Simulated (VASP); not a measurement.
# LuPt3 (Pm-3m) in VASP: notebook

The runs below take LuPt3 through single point, with r2SCAN.

Everything below comes from runs of VASP 6.6.1. Logs are shortened: lines on timing, memory, paths and dates and some standing lists are left out, and cuts for length are marked.

### Step 1. The cell of the first run

The structure is cubic, space group Pm-3m (No. 221). Conventional cell: a = 4.038 Å, b = 4.038 Å, c = 4.038 Å, α = 90.00°, β = 90.00°, γ = 90.00°. Lu (site symmetry m-3m) has 12 Pt at 2.86 Å within 3.8 Å. Within 3.8 Å of Pt (site symmetry 4/mmm) lie 4 Lu at 2.86 Å and 8 Pt at 2.86 Å.

### Step 2. Single point, r2SCAN

POSCAR

```
LuPt3
1.0
    4.0383929536      0.0000000000      0.0000000000
    0.0000000000      4.0383929536      0.0000000000
    0.0000000000      0.0000000000      4.0383929536
Lu Pt
1 3
Direct
    0.0000000000      0.0000000000      0.0000000000
    0.0000000000      0.5000000000      0.5000000000
    0.5000000000      0.0000000000      0.5000000000
    0.5000000000      0.5000000000      0.0000000000
```

INCAR.step1

```
ALGO = Normal
EDIFF = 1E-4
ENCUT = 520
GGA = PE
ISMEAR = -1
LASPH = T
LCHARG = F
LREAL = F
LWAVE = T
NBANDS = 36
NELM = 100
PREC = Accurate
SIGMA = 0.05
```

INCAR.step2

```
ALGO = Normal
EDIFF = 1E-6
ENCUT = 520
ISIF = 2
ISMEAR = -1
ISTART = 1
LASPH = T
LCHARG = F
LMIXTAU = T
LREAL = F
LWAVE = F
METAGGA = R2SCAN
NBANDS = 36
NELM = 100
PREC = Accurate
SIGMA = 0.05
```

KPOINTS

```
k-points
0
Gamma
  6 6 6
```

Potentials or basis: VASP PAW PBE potentials, release 64 (Lu, Pt).

Command:

```bash
cat potpaw_PBE.64/Lu/POTCAR potpaw_PBE.64/Pt/POTCAR > POTCAR
cp INCAR.step1 INCAR
mpirun -np 1 vasp_std > vasp.out
cp INCAR.step2 INCAR
mpirun -np 1 vasp_std > vasp.out
```

OUTCAR:

```text
EDIFF = 1E-6
   ENCUT = 520
   ISIF = 2
   ISMEAR = -1
   ISTART = 1
   LASPH = T
   LREAL = F
   METAGGA = R2SCAN
   NELM = 100
   PREC = Accurate

 ion  position               nearest neighbor table
   1  0.000  0.000  0.000-   2 2.86   3 2.86   4 2.86   2 2.86   3 2.86   2 2.86   4 2.86   2 2.86
                             3 2.86   4 2.86   3 2.86   4 2.86
   2  0.000  0.500  0.500-   1 2.86   3 2.86   4 2.86   1 2.86   4 2.86   1 2.86   3 2.86   1 2.86
                             3 2.86   4 2.86   4 2.86   3 2.86
   3  0.500  0.000  0.500-   1 2.86   2 2.86   4 2.86   1 2.86   4 2.86   2 2.86   4 2.86   4 2.86
                             1 2.86   2 2.86   1 2.86   2 2.86
   4  0.500  0.500  0.000-   1 2.86   2 2.86   3 2.86   2 2.86   3 2.86   1 2.86   3 2.86   3 2.86
                             1 2.86   2 2.86   2 2.86   1 2.86

  LATTYP: Found a simple cubic cell.
 ALAT       =     4.0383929536

  Lattice vectors:

 A1 = (   4.0383929536,   0.0000000000,   0.0000000000)
 A2 = (   0.0000000000,   4.0383929536,   0.0000000000)
 A3 = (   0.0000000000,   0.0000000000,   4.0383929536)

Analysis of symmetry for initial positions (statically):
=====================================================================
 Subroutine PRICEL returns:
 Original cell was already a primitive cell.

 Routine SETGRP: Setting up the symmetry group for a
 simple cubic supercell.

 Subroutine GETGRP returns: Found 48 space group operations
 (whereof 48 operations were pure point group operations)
 out of a pool of 48 trial point group operations.

The static configuration has the point symmetry O_h .

Analysis of symmetry for dynamics (positions and initial velocities):
=====================================================================
 Subroutine PRICEL returns:
 Original cell was already a primitive cell.

 Routine SETGRP: Setting up the symmetry group for a
 simple cubic supercell.

 Subroutine GETGRP returns: Found 48 space group operations
 (whereof 48 operations were pure point group operations)
 out of a pool of 48 trial point group operations.

The dynamic configuration has the point symmetry O_h .

 Subroutine INISYM returns: Found 48 space group operations
 (whereof 48 operations are pure point group operations),
 and found     1 'primitive' translations

----------------------------------------------------------------------------------------

                                     Primitive cell

  volume of cell :      65.8606

  direct lattice vectors                    reciprocal lattice vectors
     4.038392954  0.000000000  0.000000000     0.247623253  0.000000000  0.000000000
     0.000000000  4.038392954  0.000000000     0.000000000  0.247623253  0.000000000
     0.000000000  0.000000000  4.038392954     0.000000000  0.000000000  0.247623253

  length of vectors
     4.038392954  4.038392954  4.038392954     0.247623253  0.247623253  0.247623253

  position of ions in fractional coordinates (direct lattice)
     0.000000000  0.000000000  0.000000000
     0.000000000  0.500000000  0.500000000
     0.500000000  0.000000000  0.500000000
     0.500000000  0.500000000  0.000000000

  ion indices of the primitive-cell ions
   primitive index   ion index
                 1           1
                 2           2
                 3           3
                 4           4

----------------------------------------------------------------------------------------

 KPOINTS: k-points

Automatic generation of k-mesh.
 Grid dimensions read from file:
 generate k-points for:    6    6    6

 Generating k-lattice:

  Cartesian coordinates                     Fractional coordinates (reciprocal lattice)
     0.041270542  0.000000000  0.000000000     0.166666667  0.000000000  0.000000000
     0.000000000  0.041270542  0.000000000     0.000000000  0.166666667  0.000000000
     0.000000000  0.000000000  0.041270542     0.000000000  0.000000000  0.166666667

  Length of vectors
     0.041270542  0.041270542  0.041270542

  Shift w.r.t. Gamma in fractional coordinates (k-lattice)
     0.000000000  0.000000000  0.000000000

 Subroutine IBZKPT returns following result:
 ===========================================

 Found     20 irreducible k-points:

 Following reciprocal coordinates:
            Coordinates               Weight
  0.000000  0.000000  0.000000      1.000000
  0.166667  0.000000  0.000000      6.000000
  0.333333  0.000000  0.000000      6.000000
  0.500000  0.000000  0.000000      3.000000
  0.166667  0.166667  0.000000     12.000000
  0.333333  0.166667  0.000000     24.000000
[... 12 lines left out ...]
  0.500000  0.500000  0.333333      6.000000
  0.500000  0.500000  0.500000      1.000000
   k-points           NKPTS =     20   k-points in BZ     NKDIM =     20   number of bands    NBANDS=     36
   number of dos      NEDOS =    301   number of ions     NIONS =      4
   total plane-waves  NPLWV =  27000
   dimension x,y,z NGX =    30 NGY =   30 NGZ =   30
   dimension x,y,z NGXF=    60 NGYF=   60 NGZF=   60
   ions per type =               1   3
   NGX,Y,Z   is equivalent  to a cutoff of  12.35, 12.35, 12.35 a.u.
   NGXF,Y,Z  is equivalent  to a cutoff of  24.70, 24.70, 24.70 a.u.
 SYSTEM =  unknown system
   PREC   = accura    normal or accurate (medium, high low for compatibility)
   ISTART =      1    job   : 0-new  1-cont  2-samecut
   ICHARG =      0    charge: 1-file 2-atom 10-const
   ISPIN  =      1    spin polarized calculation?
   LNONCOLLINEAR =      F non collinear calculations
   LSORBIT =      F    spin-orbit coupling
   LASPH  =      T    aspherical Exc in radial PAW
   ENCUT  =  520.0 eV  38.22 Ry    6.18 a.u.   7.51  7.51  7.51*2*pi/ulx,y,z
   NELM   =    100;   NELMIN=  2; NELMDL=  0     # of ELM steps
   EDIFF  = 0.1E-05   stopping-criterion for ELM
   LREAL  =      F    real-space projection
   EDIFFG = 0.1E-04   stopping-criterion for IOM
   NSW    =      0    number of steps for IOM
   IBRION =     -1    ionic relax: 0-MD 1-quasi-New 2-CG
   NFREE  =      0    steps in history (QN), initial steepest desc. (CG)
   ISIF   =      2    stress and relaxation
   ISYM   =      2    0-nonsym 1-usesym 2-fastsym
   POTIM  = 0.5000    time-step for ionic-motion
   TEBEG  =    0.0;   TEEND  =   0.0 temperature during run
   PSTRESS=    0.0 pullay stress
   NELECT =      55.0000    total number of electrons
   NUPDOWN=      -1.0000    fix difference up-down
   EMIN   =  10.00;   EMAX   =-10.00  energy-range for DOS
   EFERMI =   0.00;   METHOD = LEGACY
   ISMEAR =    -1;   SIGMA  =   0.05  broadening in eV -4-tet -1-fermi 0-gaus
   EFERMI_NEDOS =   21; number of points for ismear=-14 and -15
   IALGO  =     38    algorithm
   IMIX   =      4    mixing-type and parameters
     AMIX     =   0.40;   BMIX     =  1.00
     AMIX_MAG =   1.60;   BMIX_MAG =  1.00
  volume/ion in A,a.u.               =      16.47       111.11
  Fermi-wavevector in a.u.,A,eV,Ry     =   1.541655  2.913305 32.336962  2.376700
  Thomas-Fermi vector in A             =   2.647570
   LORBIT       =      0    0 simple, 1 ext, 2 COOP (PROOUT), +10 PAW based schemes
   METAGGA = R2SCAN    functional components
   LHFCALC =     F    Hartree Fock is set to
   AEXX    =    0.0000 exact exchange contribution
   IVDW    =     0    specifies the selected vdW correction
   LEPSILON=     F    determine dielectric tensor
   LRPA    =     F    only Hartree local field effects (RPA)
 non-spin polarized calculation
  energy-cutoff  :      520.00
  volume of cell :       65.86
 maximum number of plane-waves:      1800
   NGX = 15   NGY = 15   NGZ = 15

 number of electron      55.0000023 magnetization

 Free energy of the ion-electron system (eV)
  ---------------------------------------------------
  ext. energy  EPLUGINS =         0.00000000
  ---------------------------------------------------
  free energy    TOTEN  =      -197.06076018 eV

  energy without entropy =     -197.03620230  energy(sigma->0) =     -197.04848124

 E-fermi :   8.2685     XC(G=0): -14.3017

 val. band max:        8.2625733302   @ k =   0.3333   0.1667   0.1667
 cond. band min:       8.3005065676   @ k =   0.5000   0.5000   0.5000
 fundamental gap:      0.0379332375
 Fermi energy:         8.2685200527

 k-point     1 :       0.0000    0.0000    0.0000
  band No.  band energies     occupation
      1     -48.4662      2.00000
      2     -18.5662      2.00000
      3     -18.5662      2.00000
      4     -18.5662      2.00000
      5      -0.8867      2.00000
      6       2.1664      2.00000
[... 28 lines left out ...]
     35      15.8940      0.00000
     36      19.3652      0.00000

 k-point     2 :       0.1667    0.0000    0.0000
  band No.  band energies     occupation
      1     -48.4656      2.00000
      2     -18.5924      2.00000
      3     -18.5697      2.00000
      4     -18.5697      2.00000
      5      -0.4988      2.00000
      6       2.3121      2.00000
[... 28 lines left out ...]
     35      15.7892      0.00000
     36      16.8781      0.00000

 k-point     3 :       0.3333    0.0000    0.0000
  band No.  band energies     occupation
      1     -48.4644      2.00000
      2     -18.6442      2.00000
      3     -18.5767      2.00000
      4     -18.5767      2.00000
      5       0.5653      2.00000
      6       2.5421      2.00000
[... 28 lines left out ...]
     35      16.7415      0.00000
     36      16.7415      0.00000

 k-point     4 :       0.5000    0.0000    0.0000
  band No.  band energies     occupation
      1     -48.4638      2.00000
      2     -18.6699      2.00000
      3     -18.5802      2.00000
      4     -18.5802      2.00000
      5       1.6367      2.00000
      6       2.3080      2.00000
[... 28 lines left out ...]
     35      18.0256      0.00000
     36      18.0256      0.00000

 k-point     5 :       0.1667    0.1667    0.0000
  band No.  band energies     occupation
      1     -48.4651      2.00000
      2     -18.6008      2.00000
      3     -18.5858      2.00000
      4     -18.5731      2.00000
      5      -0.1342      2.00000
      6       2.5586      2.00000
[... 499 lines left out ...]
 k-point    18 :       0.5000    0.3333    0.3333
  band No.  band energies     occupation
      1     -48.4628      2.00000
      2     -18.6284      2.00000
      3     -18.6206      2.00000
      4     -18.6061      2.00000
      5       1.9769      2.00000
      6       2.1959      2.00000
[... 28 lines left out ...]
     35      15.9712      0.00000
     36      17.8873      0.00000

 k-point    19 :       0.5000    0.5000    0.3333
  band No.  band energies     occupation
      1     -48.4627      2.00000
      2     -18.6214      2.00000
      3     -18.6214      2.00000
      4     -18.6087      2.00000
      5       2.0411      2.00000
      6       2.0411      2.00000
[... 28 lines left out ...]
     35      15.6730      0.00000
     36      18.6541      0.00000

 k-point    20 :       0.5000    0.5000    0.5000
  band No.  band energies     occupation
      1     -48.4628      2.00000
      2     -18.6142      2.00000
      3     -18.6142      2.00000
      4     -18.6142      2.00000
      5       1.8161      2.00000
      6       1.8161      2.00000
[... 28 lines left out ...]
     35      15.2828      0.00000
     36      18.8359      0.00000

------------------------ aborting loop because EDIFF is reached ----------------------------------------

  FORCE on cell =-STRESS in cart. coord.  units (eV):
  Direction    XX          YY          ZZ          XY          YZ          ZX
  --------------------------------------------------------------------------------------
  -------------------------------------------------------------------------------------
  Total        1.2418531      1.2418531      1.2418531      0.0000000      0.0000000      0.0000000
  in kB       30.2103024     30.2103024     30.2103024      0.0000000      0.0000000      0.0000000
  external PRESSURE =      30.2103024 kB  Pullay stress =       0.0000000 kB

 VOLUME and BASIS-vectors are now :
 -----------------------------------------------------------------------------
  energy-cutoff  :      520.00
  volume of cell :       65.86
      direct lattice vectors                 reciprocal lattice vectors
     4.038392954  0.000000000  0.000000000     0.247623253  0.000000000  0.000000000
     0.000000000  4.038392954  0.000000000     0.000000000  0.247623253  0.000000000
     0.000000000  0.000000000  4.038392954     0.000000000  0.000000000  0.247623253

 POSITION                                       TOTAL-FORCE (eV/Angst)
 -----------------------------------------------------------------------------------
      0.00000      0.00000      0.00000         0.000000      0.000000      0.000000
      0.00000      2.01920      2.01920         0.000000      0.000000      0.000000
      2.01920      0.00000      2.01920         0.000000      0.000000      0.000000
      2.01920      2.01920      0.00000         0.000000      0.000000      0.000000
 -----------------------------------------------------------------------------------
    total drift:                                0.000000      0.000000     -0.000000

  FREE ENERGIE OF THE ION-ELECTRON SYSTEM (eV)
  ---------------------------------------------------
  free  energy   TOTEN  =      -197.0607601776 eV

  energy  without entropy=     -197.0362023039  energy(sigma->0) =     -197.04848124
```

Run time: 2.1 min. Hardware: 1 thread of Intel Xeon 6975P-C (Granite Rapids), shared host; peak memory 0.2 GiB.

What came out:

```
Free energy            : -197.0608 eV
Pressure               : 3.0 GPa
Band gap on the k mesh : zero (an odd number of electrons rules out a gap without spin polarisation)
```

Caveat: the cell stands under pressure; the PAW data sets were made with another functional, which shifts forces and pressure a little; spin-orbit coupling is left out, which moves the levels of the heavy elements.

### Step 3. Single point, r2SCAN

This run uses another cell than the first one, of 16.63 Å³/atom.

POSCAR

```
LuPt3
1.0
    4.0519447094      0.0000000000      0.0000000000
    0.0000000000      4.0519447094      0.0000000000
    0.0000000000      0.0000000000      4.0519447094
Lu Pt
1 3
Direct
    0.0000000000      0.0000000000      0.0000000000
    0.0000000000      0.5000000000      0.5000000000
    0.5000000000      0.0000000000      0.5000000000
    0.5000000000      0.5000000000      0.0000000000
```

INCAR.step1

```
PREC     = Accurate       # precision mode
ENCUT    = 520            # plane-wave cutoff, eV
ISMEAR   = -1             # smearing method
SIGMA    = 0.05           # smearing width, eV
LREAL    = F              # projectors in reciprocal space
LASPH    = T              # aspherical terms in the spheres
NELM     = 100            # most SCF steps
NBANDS   = 36             # bands
GGA      = PE             # functional
ALGO     = Normal         # electronic algorithm
EDIFF    = 1E-4           # SCF threshold, eV
LWAVE    = T              # write WAVECAR
LCHARG   = F              # write CHGCAR
```

INCAR.step2

```
PREC     = Accurate       # precision mode
ENCUT    = 520            # plane-wave cutoff, eV
EDIFF    = 1E-6           # SCF threshold, eV
ISMEAR   = -1             # smearing method
SIGMA    = 0.05           # smearing width, eV
LREAL    = F              # projectors in reciprocal space
LASPH    = T              # aspherical terms in the spheres
NELM     = 100            # most SCF steps
ALGO     = Normal         # electronic algorithm
ISIF     = 2              # what is computed and relaxed
LWAVE    = F              # write WAVECAR
LCHARG   = F              # write CHGCAR
METAGGA  = R2SCAN         # meta-GGA
LMIXTAU  = T            
NBANDS   = 36             # bands
ISTART   = 1
```

KPOINTS

```
regular mesh
0
Gamma
  6 6 6
```

Potentials or basis: VASP PAW PBE potentials, release 64 (Lu, Pt).

Command:

```bash
cat potpaw_PBE.64/Lu/POTCAR potpaw_PBE.64/Pt/POTCAR > POTCAR
cp INCAR.step1 INCAR
mpirun -np 1 vasp_std > vasp.out
cp INCAR.step2 INCAR
mpirun -np 1 vasp_std > vasp.out
```

OUTCAR:

```text
PREC = Accurate
   ENCUT = 520
   EDIFF = 1E-6
   ISMEAR = -1
   LREAL = F
   LASPH = T
   NELM = 100
   ISIF = 2
   METAGGA = R2SCAN
   ISTART = 1

 ion  position               nearest neighbor table
   1  0.000  0.000  0.000-   2 2.87   3 2.87   4 2.87   2 2.87   3 2.87   2 2.87   4 2.87   2 2.87
                             3 2.87   4 2.87   3 2.87   4 2.87
   2  0.000  0.500  0.500-   1 2.87   3 2.87   4 2.87   1 2.87   4 2.87   1 2.87   3 2.87   1 2.87
                             3 2.87   4 2.87   4 2.87   3 2.87
[... 977 lines left out ...]
  --------------------------------------------------------------------------------------
  -------------------------------------------------------------------------------------
  Total        0.3692241      0.3692241      0.3692241      0.0000000      0.0000000     -0.0000000
  in kB        8.8922186      8.8922186      8.8922186      0.0000000      0.0000000     -0.0000000
  external PRESSURE =       8.8922186 kB  Pullay stress =       0.0000000 kB

 VOLUME and BASIS-vectors are now :
 -----------------------------------------------------------------------------
  energy-cutoff  :      520.00
  volume of cell :       66.53
      direct lattice vectors                 reciprocal lattice vectors
     4.051944709  0.000000000  0.000000000     0.246795075  0.000000000  0.000000000
     0.000000000  4.051944709  0.000000000     0.000000000  0.246795075  0.000000000
     0.000000000  0.000000000  4.051944709     0.000000000  0.000000000  0.246795075

 POSITION                                       TOTAL-FORCE (eV/Angst)
 -----------------------------------------------------------------------------------
      0.00000      0.00000      0.00000         0.000000      0.000000      0.000000
      0.00000      2.02597      2.02597         0.000000      0.000000      0.000000
      2.02597      0.00000      2.02597         0.000000      0.000000      0.000000
      2.02597      2.02597      0.00000         0.000000      0.000000      0.000000
 -----------------------------------------------------------------------------------
    total drift:                                0.000000      0.000000     -0.000000

  FREE ENERGIE OF THE ION-ELECTRON SYSTEM (eV)
  ---------------------------------------------------
  free  energy   TOTEN  =      -197.0696845559 eV

  energy  without entropy=     -197.0450761425  energy(sigma->0) =     -197.05738035
```

It took 2.3 min on 1 thread of Intel Xeon 6975P-C (Granite Rapids), shared host; peak memory 0.2 GiB.

Results:

```
Free energy            : -197.0697 eV
Pressure               : 0.9 GPa
Band gap on the k mesh : zero (an odd number of electrons rules out a gap without spin polarisation)
```

Caveat: the PAW data sets were made with another functional, which shifts forces and pressure a little; spin-orbit coupling is left out, which moves the levels of the heavy elements.

(Continued in part 2 of 2.)

The gap in the log of VASP goes by the Fermi energy; the results here count the filled bands.